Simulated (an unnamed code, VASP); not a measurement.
# GeH (Ge wire along [111], 24 atoms a period, H-terminated): VASP beside the unnamed code, part 2 of 2

Wanted: the spread between two codes on one cell, functional and k mesh. Of the first pair: The structure shown is the start of the unnamed-code relaxation below; VASP solves that cell, so the two are compared at the walk's first step.

VASP 6.6.1 and the unnamed code.

So far. Step 4 (Side by side): The forces differ by 12 meV/Å r.m.s., which is 15.6 % of the r.m.s. force of 0.074 eV/Å (both taken over all components). Step 5 (unnamed code: relaxation, PBE): This is the run of step 2 again, met here at its other cell.

**6. VASP: single point, PBE, relaxed atoms in a fixed cell, pair 2**

Level of this step: PBE; plane waves and PAW (Ge_d, H) (VASP).

The same cell, functional, mesh and smearing now go to VASP, with its own data sets.

INCAR reads:

```
SYSTEM = GeH
PREC = Accurate
ENCUT = 500
EDIFF = 1E-06
NELM = 120
ISMEAR = -1
SIGMA = 0.05
LREAL = Auto
ALGO = Normal
GGA = PE
NBANDS = 216
LORBIT = 11
LWAVE = .FALSE.
LCHARG = .FALSE.
ISIF = 2
LASPH = .TRUE.
GGA_COMPAT = .FALSE.
EFERMI = MIDGAP
KPAR = 4
```

POSCAR reads:

```
GeH
1.0
   15.4570000000      0.0000000000      0.0000000000
    0.0000000000     16.7960000000      0.0000000000
    0.0000000000      0.0000000000     10.1544537550
Ge H
24 24
Direct
    0.3070863973      0.4995106171      0.0030116363
    0.4348708624      0.7060698396      0.0060518343
    0.3070863973      0.5004893829      0.2469883637
    0.4348708624      0.2939301604      0.2439481657
    0.4349360630      0.7051487168      0.2487040440
    0.5653738691      0.4993647459      0.2489094718
    0.3065267010      0.6369284309      0.3346308734
    0.4349664232      0.4300812217      0.3344221434
    0.5630515523      0.6364831845      0.3363461474
    0.6935515313      0.4313658955      0.3393813911
    0.3056907774      0.6374392275      0.5772845938
    0.4337703893      0.4307142613      0.5822409693
    0.5639695714      0.6359945643      0.5803210694
    0.6926509552      0.4317744266      0.5820360895
    0.3056907774      0.3625607725      0.6727154062
    0.4337703893      0.5692857387      0.6677590307
    0.5639695714      0.3640054357      0.6696789306
    0.6926509552      0.5682255734      0.6679639105
    0.3065267010      0.3630715691      0.9153691266
    0.4349664232      0.5699187783      0.9155778566
    0.5630515523      0.3635168155      0.9136538526
    0.6935515313      0.5686341045      0.9106186089
    0.4349360630      0.2948512832      0.0012959560
    0.5653738691      0.5006352541      0.0010905282
    0.2240001515      0.6807965931      0.2856290171
    0.6458986367      0.6806583031      0.2889824684
    0.6967630354      0.3442044183      0.2899294067
    0.7769625584      0.4729907030      0.2903370083
    0.2240964944      0.4565431357      0.2943634810
    0.3539989181      0.2482598510      0.2929878183
    0.4349265069      0.7928574037      0.2976978600
    0.5152911950      0.2477938295      0.2933986808
    0.2220629458      0.4035885663      0.6232641878
    0.3031473231      0.2752726480      0.6236725973
    0.5641159226      0.2758901578      0.6223135549
    0.7751897732      0.6120774803      0.6189579835
    0.2220629458      0.5964114337      0.6267358122
    0.3031473231      0.7247273520      0.6263274027
    0.5641159226      0.7241098422      0.6276864451
    0.7751897732      0.3879225197      0.6310420165
    0.2240964944      0.5434568643      0.9556365190
    0.3539989181      0.7517401490      0.9570121817
    0.4349265069      0.2071425963      0.9523021400
    0.5152911950      0.7522061705      0.9566013192
    0.2240001515      0.3192034069      0.9643709829
    0.6458986367      0.3193416969      0.9610175316
    0.6967630354      0.6557955817      0.9600705933
    0.7769625584      0.5270092970      0.9596629917
```

KPOINTS reads:

```
Automatic mesh
0
Gamma
1 1 6
0 0 0
```

Potentials, in the order of the species: Ge_d and H (PBE family, release 64).

Started as:

```sh
> mpirun -np 8 vasp_std
```

Output:

```text
[banner, memory and clock lines left out]
running    8 mpi-ranks, on    1 nodes
[...]
[... a notice as in an earlier step ...]

 LDA part: xc-table for (Slater+PW92), standard interpolation
 POSCAR, INCAR and KPOINTS ok, starting setup
[...]
entering main loop
       N       E                     dE             d eps       ncg     rms          rms(c)
DAV:   1     0.373366485640E+04    0.37337E+04   -0.16517E+05  1848   0.219E+03
DAV:   2     0.491967747232E+03   -0.32417E+04   -0.31530E+04  2280   0.513E+02
DAV:   3    -0.136873610413E+03   -0.62884E+03   -0.61559E+03  2408   0.217E+02
DAV:   4    -0.189513589952E+03   -0.52640E+02   -0.52366E+02  1992   0.682E+01
[...]
DAV:  23    -0.184420110793E+03   -0.11695E-04   -0.11126E-06  1368   0.858E-03    0.408E-04
DAV:  24    -0.184420114094E+03   -0.33014E-05   -0.33787E-07  1208   0.445E-03    0.266E-04
DAV:  25    -0.184420114663E+03   -0.56860E-06   -0.23477E-07  1272   0.292E-03
   1 F= -.18442011E+03 E0= -.18442011E+03  d E =-.716758E-10
```

Parts of OUTCAR (step 6):

```text
  Total       -1.3098385     -1.2540902     -6.2216656      0.0000000      0.0023355      0.0000000
  in kB       -0.7960506     -0.7621698     -3.7811996      0.0000000      0.0014194      0.0000000
  external PRESSURE =      -1.7798067 kB  Pullay stress =       0.0000000 kB

 POSITION                                       TOTAL-FORCE (eV/Angst)
 -----------------------------------------------------------------------------------
      4.74663      8.38978      0.03058        -0.017256      0.008862     -0.007125
      6.72180     11.85915      0.06145        -0.000271      0.031856     -0.013878
      4.74663      8.40622      2.50803        -0.017256     -0.008862      0.007125
      6.72180      4.93685      2.47716        -0.000271     -0.031856      0.013878
      6.72281     11.84368      2.52545         0.002868      0.019224      0.005938
      8.73898      8.38733      2.52754         0.003091     -0.001453     -0.001044
      4.73798     10.69785      3.39799        -0.019293      0.007634     -0.006359
      6.72328      7.22364      3.39587        -0.002033      0.000018      0.000409
      8.70309     10.69037      3.41541         0.018014      0.011963     -0.008106
     10.72023      7.24522      3.44623         0.027806     -0.018663     -0.013298
      4.72506     10.70643      5.86201        -0.029708      0.014702      0.014361
      6.70479      7.23428      5.91234        -0.000418     -0.001869      0.000340
      8.71728     10.68216      5.89284        -0.000207      0.023399      0.006866
     10.70631      7.25208      5.91026         0.015556     -0.015213      0.006986
[...]
-----------------------------------------------------------------------------------
    total drift:                               -0.006553     -0.000000      0.000044

  FREE ENERGIE OF THE ION-ELECTRON SYSTEM (eV)
  ---------------------------------------------------
  free  energy   TOTEN  =      -184.4201146629 eV

  energy  without entropy=     -184.4201146628  energy(sigma->0) =     -184.42011466

[... 1 part as in an earlier step ...]

[... 2 further parts left out ...]
[key lines of the parts left out:]
E-fermi :  -2.0141
```

**7. Side by side**

What differs besides the data sets and the points named for the pairs above, as far as they apply: the cutoff is 420 eV in the unnamed code and 500 eV in VASP (PREC = Accurate, projectors in real space). Total energies have different zeros and are not compared.

The two programs side by side:

```tsv
quantity	unnamed code	VASP	difference
pressure (GPa)	-0.11	-0.18	+0.07
gap on the k mesh (eV)	2.380	2.385	-0.004
```

The largest component of a force difference here is 27 meV/Å. A gap on the mesh is an upper bound, since the band edges may lie between its points.

**8. Results**

- r.m.s. force difference (single point, PBE, start cell, pair 1): 12 meV/Å
- r.m.s. force difference (single point, PBE, relaxed atoms in a fixed cell, pair 2): 15 meV/Å

**Reading.** The r.m.s. force difference is 15 meV/Å (single point, PBE, relaxed atoms in a fixed cell, pair 2), beyond the 12 meV/Å picked in this series as the mark of a large difference. What causes the difference of the single point, PBE, relaxed atoms in a fixed cell, pair 2 pair stays open here. Such differences can come from data sets, numerical settings and the points named under the comparisons, not from the functional's error against experiment.

[Lines on the potential files, build, host, timing and source positions are cut from VASP's logs without a mark.]

[Logs are printed without paths, hosts, clocks, repeated set-up lines and the standing remarks that a program may print on its own settings, such as how far it seeks lower states.]

[Hosts, paths, dates, database ids (printed as entryN), source tags and the programs' standing remarks are cut or masked in the printed files.]

[VASP runs that did not converge can be left out without a line of their own.]
